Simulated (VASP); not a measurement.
Method: PBE GGA with D3 dispersion (Becke-Johnson damping), VASP's PBE PAW potentials (set 64) (plane waves; VASP 6.6.1).

VASP input:

**POSCAR**
```
VN
1
    0.0000000000     2.0612456279     2.0612456279
    2.0612456279     0.0000000000     2.0612456279
    2.0612456279     2.0612456279     0.0000000000
V N
1 1
Direct
  0.0000000000   0.0000000000   0.0000000000
  0.5000000000   0.5000000000   0.5000000000
```

### INCAR
```
SYSTEM = VN
PREC = Accurate
ENCUT = 520
EDIFF = 1E-7
NELM = 100
ALGO = Normal
LREAL = .FALSE.
LASPH = .TRUE.
ISMEAR = 1
SIGMA = 0.1
GGA = PE
IVDW = 12
LMAXMIX = 4
LWAVE = .FALSE.
LCHARG = .FALSE.
ISIF = 2
```

KPOINTS:
```
K-points
0
gamma
15 15 15
0 0 0
```

POTCAR, in this order: V_sv N (PBE.64 set). Program: vasp_std.

### Question
Predict the energy per atom (σ→0), dispersion energy, pressure, band gap (on the k-mesh).

### Answer

```yaml
energy per atom (σ→0): -10.109 eV/atom
dispersion_energy: -0.917 eV
band gap (on the k-mesh): none (metal, semimetal or under 0.01 eV)
pressure: -9.32 GPa
```

File OSZICAR:
```
...
DAV:   9    -0.193017394582E+02    0.20596E-01   -0.57743E-02  3443   0.358E+00    0.356E-01
DAV:  10    -0.193007157710E+02    0.10237E-02   -0.52166E-03  3355   0.942E-01    0.320E-01
DAV:  11    -0.193004360608E+02    0.27971E-03   -0.18411E-03  3175   0.581E-01    0.131E-01
DAV:  12    -0.193004217115E+02    0.14349E-04   -0.37425E-04  3155   0.272E-01    0.589E-02
DAV:  13    -0.193004098639E+02    0.11848E-04   -0.39721E-05  3140   0.920E-02    0.849E-03
DAV:  14    -0.193004097467E+02    0.11715E-06   -0.10485E-06  3492   0.126E-02    0.203E-03
DAV:  15    -0.193004097525E+02   -0.57385E-08   -0.10068E-07  1630   0.511E-03
   1 F= -.20217831E+02 E0= -.20217405E+02  d E =-.127801E-02
```

The compound is VN in the rock salt structure, which distorts at low temperature. This cell is one point of a volume scan, at 1.03 of the reference volume. The run is not spin-polarised, so no magnetic state was tried. VASP warned that the highest band is occupied, so more bands are needed.
